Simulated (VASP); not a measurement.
A convergence study with VASP on CuAu (space group no. 123 when undisturbed): a few settings are varied, all else stays as given below, so the limit is that of these other settings. One atom is moved off its site, so that forces are finite.

```yaml
crystal:
  lattice:
    - [2.81400, 0.00000, 0.00000]
    - [0.00000, 2.81400, 0.00000]
    - [0.00000, 0.00000, 3.68835]
  atoms:
    - { symbol: Cu, position: [0.00000, 0.00000, 0.01356] }
    - { symbol: Au, position: [0.50000, 0.50000, 0.50000] }
```

The numbers are results of PBEsol GGA, VASP's PBE PAW potentials (set 64) (plane waves; VASP 6.6.1), not measurements. The last row used: 300 eV cut-off, 12×12×9 Γ-centred mesh, Fermi-Dirac smearing of 0.10 eV, potentials Cu Au.

```csv
setting,E (eV/atom),pressure (GPa),largest force (eV/Å),irreducible k-points
EDIFF = 1E-01,-4.1743,-7.08,0.305,140
EDIFF = 1E-02,-4.1722,-7.76,0.316,140
EDIFF = 1E-03,-4.1722,-8.02,0.313,140
EDIFF = 1E-04,-4.1722,-4.03,0.314,140
EDIFF = 1E-05,-4.1722,-5.35,0.312,140
EDIFF = 1E-06,-4.1722,-5.37,0.312,140
EDIFF = 1E-07,-4.1722,-5.40,0.312,140
EDIFF = 1E-08,-4.1722,-5.38,0.312,140
EDIFF = 1E-10,-4.1722,-5.37,0.312,140
```

Left out are rungs that failed or repeat a setting and relaxations that didn't move; long series are thinned to 24 rows.

The structure is a typed CuAu crystal (space group no. 123). The cell was not relaxed at this level, it is distorted from the ideal structure.
